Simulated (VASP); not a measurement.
# Al31SiP32 (a cell with a defect) in VASP: single point with PBEsol

Aim: the single point of Al31SiP32 (a cell with a defect) with PBEsol.

Program: VASP 6.6.1. These are calculated values, not measurements. Logs are shortened: lines on timing, memory, paths and dates and some standing lists are left out, and cuts for length are marked.

## Step 1: The cell of the first run

The cell holds a defect, 64 atoms: a = 10.940 Å, b = 10.940 Å, c = 10.940 Å, α = 90.00°, β = 90.00°, γ = 90.00°.

## Step 2: Single point, PBEsol

INCAR

```
ALGO = Normal ; EDIFF = 1E-6
ENCUT = 400 ; GGA = PS
GGA_COMPAT = F ; ISIF = 2
ISMEAR = -1 ; ISYM = 0
LASPH = T ; LCHARG = F
LREAL = Auto ; LWAVE = F
NBANDS = 166 ; NELECT = 256.0
NELM = 120 ; PREC = Accurate
SIGMA = 0.05
```

KPOINTS

```
Automatic mesh
0
Gamma
  1 1 1
  0.25 0.25 0.25
```

POSCAR

```
Al31SiP32
1.0
   10.9400000000      0.0000000000      0.0000000000
    0.0000000000     10.9400000000      0.0000000000
    0.0000000000      0.0000000000     10.9400000000
Al Si P
31 1 32
Direct
    0.0001380000      0.0002950000      0.9998230000
    0.0001010000      0.0006390000      0.4997260000
    0.0002310000      0.5001990000      0.9999470000
    0.0002630000      0.5004800000      0.4997870000
    0.4997850000      0.0005240000      0.9998980000
    0.5000860000      0.0004160000      0.4996430000
    0.5001370000      0.5002750000      0.9996110000
    0.2498110000      0.2499820000      0.9992150000
    0.2502030000      0.2503280000      0.4970020000
    0.2500240000      0.7504640000      0.9999750000
    0.2504250000      0.7502180000      0.5019230000
    0.7503690000      0.2502260000      0.9999060000
    0.7499320000      0.2508920000      0.5019080000
    0.7505110000      0.7508180000      0.9997740000
    0.7505560000      0.7507550000      0.4974490000
    0.2495860000      0.9997920000      0.2493600000
    0.2498260000      0.0004700000      0.7499820000
    0.2502890000      0.4976510000      0.2498350000
    0.2503420000      0.5024610000      0.7494830000
    0.7503740000      0.0006420000      0.2495400000
    0.7503460000      0.0004320000      0.7501250000
    0.7499020000      0.5027720000      0.2499570000
    0.7502250000      0.4981530000      0.7498680000
    0.9996770000      0.2499380000      0.2493250000
    0.0002200000      0.2501530000      0.7500260000
    0.0004470000      0.7507260000      0.2496390000
    0.0001040000      0.7506450000      0.7501390000
    0.4975640000      0.2503460000      0.2495970000
    0.5024880000      0.2504220000      0.7493630000
    0.5026350000      0.7501650000      0.2498370000
    0.4981500000      0.7505850000      0.7499720000
    0.5005090000      0.5008580000      0.5000650000
    0.1252080000      0.1254010000      0.1246680000
    0.1263060000      0.1266200000      0.6247690000
    0.1264550000      0.6253320000      0.1260560000
    0.1248250000      0.6254510000      0.6248560000
    0.6251730000      0.1265540000      0.1258710000
    0.6252950000      0.1249060000      0.6245530000
    0.6252420000      0.6253880000      0.1240880000
    0.6213980000      0.6216640000      0.6208030000
    0.3751440000      0.3753080000      0.1239260000
    0.3794640000      0.3795950000      0.6201820000
    0.3753580000      0.8742720000      0.1258970000
    0.3753890000      0.8758990000      0.6248540000
    0.8740940000      0.3756260000      0.1258710000
    0.8758730000      0.3756650000      0.6248190000
    0.8754050000      0.8756910000      0.1250100000
    0.8744780000      0.8747980000      0.6250890000
    0.3750820000      0.1246690000      0.3745250000
    0.3752830000      0.1264470000      0.8735250000
    0.3794820000      0.6210090000      0.3788800000
    0.3753410000      0.6254260000      0.8751680000
    0.8740190000      0.1266390000      0.3749770000
    0.8753740000      0.1254740000      0.8750240000
    0.8757940000      0.6255170000      0.3748970000
    0.8744930000      0.6255450000      0.8741330000
    0.1244170000      0.3752840000      0.3746890000
    0.1262010000      0.3755840000      0.8737260000
    0.1261360000      0.8745280000      0.3752460000
    0.1253080000      0.8754630000      0.8749840000
    0.6206500000      0.3797700000      0.3789090000
    0.6251660000      0.3754280000      0.8751910000
    0.6252820000      0.8760750000      0.3748980000
    0.6252420000      0.8748440000      0.8741540000
```

Potentials or basis: VASP PAW PBE potentials, release 64 (Al, Si, P).

Launch:

```console
> cat potpaw_PBE.64/Al/POTCAR potpaw_PBE.64/Si/POTCAR potpaw_PBE.64/P/POTCAR > POTCAR
> mpirun -np 1 vasp_std > vasp.out
```

OUTCAR:

```text
EDIFF = 1E-6
   ENCUT = 400
   GGA = PS
   ISIF = 2
   ISMEAR = -1
   ISYM = 0
   LASPH = T
   LREAL = Auto
   NELECT = 256.0
   NELM = 120
   PREC = Accurate

 ion  position               nearest neighbor table
   1  0.000  0.000  1.000-  47 2.37  54 2.37  60 2.37  33 2.37
   2  0.000  0.001  0.500-  59 2.38  48 2.38  53 2.38  34 2.38
   3  0.000  0.500  1.000-  45 2.38  58 2.38  56 2.38  35 2.38
   4  0.000  0.500  0.500-  46 2.36  55 2.36  57 2.37  36 2.37
   5  0.500  0.001  1.000-  43 2.38  50 2.38  64 2.38  37 2.38
   6  0.500  0.000  0.500-  63 2.36  49 2.36  44 2.36  38 2.37
[... 56 lines left out ...]
  63  0.625  0.876  0.375-  15 2.36  30 2.36   6 2.36  20 2.37
  64  0.625  0.875  0.874-  21 2.37  14 2.37  31 2.37   5 2.38

IMPORTANT INFORMATION: All symmetrisations will be switched off!
NOSYMM: (Re-)initialisation of all symmetry stuff for point group C_1.

----------------------------------------------------------------------------------------

                                     Primitive cell

  volume of cell :    1309.3386

  direct lattice vectors                    reciprocal lattice vectors
    10.940000000  0.000000000  0.000000000     0.091407678  0.000000000  0.000000000
     0.000000000 10.940000000  0.000000000     0.000000000  0.091407678  0.000000000
     0.000000000  0.000000000 10.940000000     0.000000000  0.000000000  0.091407678

  length of vectors
    10.940000000 10.940000000 10.940000000     0.091407678  0.091407678  0.091407678

  position of ions in fractional coordinates (direct lattice)
     0.000138000  0.000295000  0.999823000
     0.000101000  0.000639000  0.499726000
     0.000231000  0.500199000  0.999947000
     0.000263000  0.500480000  0.499787000
     0.499785000  0.000524000  0.999898000
     0.500086000  0.000416000  0.499643000
[... 56 lines left out ...]
     0.625282000  0.876075000  0.374898000
     0.625242000  0.874844000  0.874154000

  ion indices of the primitive-cell ions
   primitive index   ion index
                 1           1
                 2           2
                 3           3
                 4           4
                 5           5
                 6           6
[... 56 lines left out ...]
                63          63
                64          64

----------------------------------------------------------------------------------------

 KPOINTS: Automatic mesh

Automatic generation of k-mesh.
 Grid dimensions read from file:
 generate k-points for:    1    1    1

 Generating k-lattice:
[... 44 lines left out ...]
   NSW    =      0    number of steps for IOM
   IBRION =     -1    ionic relax: 0-MD 1-quasi-New 2-CG
   NFREE  =      0    steps in history (QN), initial steepest desc. (CG)
   ISIF   =      2    stress and relaxation
   ISYM   =      0    0-nonsym 1-usesym 2-fastsym
   POTIM  = 0.5000    time-step for ionic-motion
   TEBEG  =    0.0;   TEEND  =   0.0 temperature during run
   PSTRESS=    0.0 pullay stress
   NELECT =     256.0000    total number of electrons
   NUPDOWN=      -1.0000    fix difference up-down
   EMIN   =  10.00;   EMAX   =-10.00  energy-range for DOS
   EFERMI =   0.00;   METHOD = LEGACY
   ISMEAR =    -1;   SIGMA  =   0.05  broadening in eV -4-tet -1-fermi 0-gaus
   EFERMI_NEDOS =   21; number of points for ismear=-14 and -15
   IALGO  =     38    algorithm
   IMIX   =      4    mixing-type and parameters
     AMIX     =   0.40;   BMIX     =  1.00
     AMIX_MAG =   1.60;   BMIX_MAG =  1.00
  volume/ion in A,a.u.               =      20.46       138.06
  Fermi-wavevector in a.u.,A,eV,Ry     =   0.950176  1.795573 12.283814  0.902835
  Thomas-Fermi vector in A             =   2.078528
   LORBIT       =      0    0 simple, 1 ext, 2 COOP (PROOUT), +10 PAW based schemes
   GGA     = PS    functional components
   LHFCALC =     F    Hartree Fock is set to
   AEXX    =    0.0000 exact exchange contribution
   IVDW    =     0    specifies the selected vdW correction
   LEPSILON=     F    determine dielectric tensor
   LRPA    =     F    only Hartree local field effects (RPA)
 non-spin polarized calculation
  energy-cutoff  :      400.00
  volume of cell :     1309.34
 maximum number of plane-waves:     23790
   NGX = 35   NGY = 35   NGZ = 35

 number of electron     256.0000081 magnetization

 Free energy of the ion-electron system (eV)
  ---------------------------------------------------
  ext. energy  EPLUGINS =         0.00000000
  ---------------------------------------------------
  free energy    TOTEN  =      -358.16309639 eV

  energy without entropy =     -358.16309638  energy(sigma->0) =     -358.16309638

 E-fermi :   5.3434     XC(G=0):  -9.3348

 val. band max:        4.3423453328   @ k =  -0.2500  -0.2500   0.2500
 cond. band min:       6.3351235266   @ k =   0.2500  -0.2500   0.2500
 fundamental gap:      1.9927781939
 Fermi energy:         5.3433775243

 k-point     1 :       0.2500    0.2500    0.2500
  band No.  band energies     occupation
      1      -7.1973      2.00000
      2      -6.6413      2.00000
      3      -6.3786      2.00000
      4      -6.3781      2.00000
      5      -6.1228      2.00000
      6      -5.9864      2.00000
[... 561 lines left out ...]
    139       7.5023      0.00000
    140       7.6216      0.00000
 [bands above 140 left out]

------------------------ aborting loop because EDIFF is reached ----------------------------------------

  FORCE on cell =-STRESS in cart. coord.  units (eV):
  Direction    XX          YY          ZZ          XY          YZ          ZX
  --------------------------------------------------------------------------------------
  -------------------------------------------------------------------------------------
  Total      -11.3519467    -11.3490290    -11.3570681     -0.2380642     -0.2950071     -0.2958186
  in kB      -13.8908544    -13.8872842    -13.8971212     -0.2913082     -0.3609866     -0.3619796
  external PRESSURE =     -13.8917533 kB  Pullay stress =       0.0000000 kB

 VOLUME and BASIS-vectors are now :
 -----------------------------------------------------------------------------
  energy-cutoff  :      400.00
  volume of cell :     1309.34
      direct lattice vectors                 reciprocal lattice vectors
    10.940000000  0.000000000  0.000000000     0.091407678  0.000000000  0.000000000
     0.000000000 10.940000000  0.000000000     0.000000000  0.091407678  0.000000000
     0.000000000  0.000000000 10.940000000     0.000000000  0.000000000  0.091407678

 POSITION                                       TOTAL-FORCE (eV/Angst)
 -----------------------------------------------------------------------------------
      0.00151      0.00323     10.93806         0.018485      0.013103      0.000975
      0.00110      0.00699      5.46700         0.009161      0.015662      0.024435
      0.00253      5.47218     10.93942         0.016765      0.028700      0.009354
      0.00288      5.47525      5.46767         0.010767      0.008267      0.004000
      5.46765      0.00573     10.93888         0.028124      0.013874      0.007868
      5.47094      0.00455      5.46609         0.004267      0.005221      0.013147
[... 56 lines left out ...]
      6.84059      9.58426      4.10138        -0.010006     -0.012306     -0.017794
      6.84015      9.57079      9.56324        -0.016451     -0.015614     -0.004908
 -----------------------------------------------------------------------------------
    total drift:                               -0.011379     -0.025684      0.012755

  FREE ENERGIE OF THE ION-ELECTRON SYSTEM (eV)
  ---------------------------------------------------
  free  energy   TOTEN  =      -358.1630963909 eV

  energy  without entropy=     -358.1630963752  energy(sigma->0) =     -358.16309638
```

Run time: 16 min. Hardware: 1 thread of Intel Xeon 6975P-C (Granite Rapids), shared host; peak memory 0.93 GiB.

What came out:

- Free energy: -358.1631 eV
- Largest force: 0.036 eV/Å

Forces in eV/Å, atoms in the order of the input:
```
Al   0.018  0.013  0.001
Al   0.009  0.016  0.024
Al   0.017  0.029  0.009
Al   0.011  0.008  0.004
Al   0.028  0.014  0.008
Al   0.004  0.005  0.013
Al   0.007  0.016  0.005
Al   0.006  0.009  0.012
Al   0.012  0.018  0.017
Al   0.006  0.006  0.004
Al   0.017 -0.001  0.023
Al   0.007  0.005  0.010
Al   0.004  0.012  0.020
Al   0.015  0.011  0.000
Al  -0.012 -0.006  0.019
Al   0.018  0.024  0.009
Al   0.011  0.007 -0.004
Al   0.011  0.013  0.011
Al   0.022  0.020  0.003
Al   0.006  0.015  0.010
Al   0.015  0.009  0.008
Al   0.009  0.011  0.012
Al   0.009  0.020  0.000
Al   0.019  0.012  0.007
Al   0.018  0.007  0.004
Al   0.013  0.000  0.004
Al   0.012  0.009  0.005
Al   0.011  0.021  0.023
Al   0.008  0.020 -0.001
Al   0.010  0.004  0.020
Al   0.002 -0.003 -0.008
Si  -0.012 -0.014 -0.010
P   -0.014 -0.013 -0.004
P   -0.012 -0.014 -0.017
P   -0.024 -0.016 -0.016
P   -0.016 -0.003 -0.013
P   -0.020 -0.016 -0.020
P   -0.007 -0.006 -0.001
P   -0.008 -0.007 -0.006
P   -0.011 -0.016 -0.016
P   -0.009 -0.009 -0.007
P    0.008  0.008 -0.001
P   -0.009 -0.004 -0.011
P   -0.015  0.004 -0.010
P   -0.010 -0.006 -0.008
P   -0.017 -0.018 -0.007
P   -0.015 -0.023 -0.010
P   -0.011 -0.014 -0.025
P   -0.008 -0.017 -0.007
P    0.001 -0.009  0.002
P    0.008 -0.001  0.010
P   -0.013 -0.014  0.003
P   -0.003 -0.018 -0.006
P   -0.019 -0.009 -0.013
P   -0.001 -0.011 -0.015
P   -0.022 -0.026 -0.013
P   -0.010 -0.005 -0.008
P   -0.014 -0.006 -0.004
P   -0.011 -0.014 -0.018
P   -0.013 -0.010 -0.002
P   -0.006  0.006  0.006
P   -0.005 -0.014  0.000
P   -0.010 -0.012 -0.018
P   -0.016 -0.016 -0.005
```

Caveat: the k points lie up to 0.57 Å⁻¹ apart; the cell carries a net charge on a neutralising background, which shifts energy and pressure; the cell is charged against a uniform background, so pressure and absolute levels hang on convention; the PAW data sets were made with another functional, which shifts forces and pressure a little.
